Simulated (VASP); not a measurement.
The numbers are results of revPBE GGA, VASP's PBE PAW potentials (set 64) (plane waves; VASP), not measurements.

Input for VASP

KPOINTS:
```
k-points along high-symmetry lines
15
Line-mode
Reciprocal
  0.000000   0.000000   0.000000 ! GAMMA
  0.500000   0.000000   0.500000 ! X

  0.500000   0.000000   0.500000 ! X
  0.625000   0.250000   0.625000 ! U

  0.375000   0.375000   0.750000 ! K
  0.000000   0.000000   0.000000 ! GAMMA

  0.000000   0.000000   0.000000 ! GAMMA
  0.500000   0.500000   0.500000 ! L

  0.500000   0.500000   0.500000 ! L
  0.500000   0.250000   0.750000 ! W

  0.500000   0.250000   0.750000 ! W
  0.500000   0.000000   0.500000 ! X
```

### POSCAR
```
Yb
1
    0.0000000000     2.7695519064     2.7695519064
    2.7695519064     0.0000000000     2.7695519064
    2.7695519064     2.7695519064     0.0000000000
Yb
1
Direct
  0.0000000000   0.0000000000   0.0000000000
```

### INCAR
```
# general
SYSTEM   =  Yb
PREC     =  Accurate
ENCUT    =  520
LREAL    =  .False.
LASPH    =  .True.
ICHARG   =  11

# electronic loop
EDIFF    =  1E-7
NELM     =  100
ALGO     =  Normal
LMAXMIX  =  6

# smearing
ISMEAR   =  0
SIGMA    =  0.05

# functional
GGA      =  RE

# output
LWAVE    =  .False.
LCHARG   =  .False.
LORBIT   =  11
```

POTCAR, in this order: Yb_2 (PBE.64 set). Program: vasp_std. Read from the step before: CHGCAR.

Output of the run:

### OSZICAR
```
       N       E                     dE             d eps       ncg     rms          rms(c)
DAV:   1     0.284795714913E+01    0.28480E+01   -0.43825E+03  1496   0.845E+02
DAV:   2    -0.142745152706E+01   -0.42754E+01   -0.42429E+01  1760   0.487E+01
DAV:   3    -0.145799970328E+01   -0.30548E-01   -0.30247E-01  2128   0.454E+00
DAV:   4    -0.145807616407E+01   -0.76461E-04   -0.76415E-04  1992   0.183E-01
DAV:   5    -0.145807624289E+01   -0.78822E-07   -0.78683E-07  1968   0.532E-03
DAV:   6    -0.145807624286E+01    0.29445E-10   -0.10758E-09  1960   0.202E-04
   1 F= -.14580762E+01 E0= -.14556312E+01  d E =-.488999E-02
```

**OUTCAR**
```
 val. band max:        1.3582890297   @ k =   0.5000   0.4286   0.5714

 cond. band min:       1.3655393610   @ k =   0.5000   0.4464   0.5536



 k-point     1 :       0.0000    0.0000    0.0000
  band No.  band energies     occupation
      1     -21.9454      2.00000
      2     -21.9454      2.00000
      3     -21.9454      2.00000
      4      -3.4170      2.00000
      5       4.3539      0.00000
      6       4.3539      0.00000
      7       4.3539      0.00000
      8       6.2381      0.00000

 k-point     2 :       0.0357    0.0000    0.0357
  band No.  band energies     occupation
      1     -21.9480      2.00000
      2     -21.9464      2.00000
      3     -21.9464      2.00000
      4      -3.3829      2.00000
      5       4.2971      0.00000
      6       4.3698      0.00000
      7       4.3698      0.00000
      8       6.1696      0.00000

 k-point     3 :       0.0714    0.0000    0.0714
  band No.  band energies     occupation
      1     -21.9557      2.00000
      2     -21.9492      2.00000
      3     -21.9492      2.00000
      4      -3.2814      2.00000
      5       4.1387      0.00000
      6       4.4175      0.00000
      7       4.4175      0.00000
      8       5.9711      0.00000

 k-point     4 :       0.1071    0.0000    0.1071
  band No.  band energies     occupation
      1     -21.9680      2.00000
      2     -21.9538      2.00000
      3     -21.9538      2.00000
      4      -3.1139      2.00000
      5       3.9080      0.00000
      6       4.4978      0.00000
      7       4.4978      0.00000
      8       5.6636      0.00000

 k-point     5 :       0.1429    0.0000    0.1429
  band No.  band energies     occupation
      1     -21.9842      2.00000
      2     -21.9598      2.00000
      3     -21.9598      2.00000
      4      -2.8836      2.00000
      5       3.6364      0.00000
      6       4.6119      0.00000
      7       4.6119      0.00000
      8       5.2789      0.00000
...
```

The 4f electrons are frozen in the core of the lanthanide potential, so the 4f levels are missing from the bands. The shell is full in divalent Yb and carries no moment. The run counts as a metal: the small step between the printed band edges, which lie at neighbouring k-points of the path, is not a real gap. Spin–orbit coupling was left out. The density is held fixed in this step, so its total energy and stress have no physical meaning.

The crystal is elemental Yb in the fcc structure. It was relaxed first.
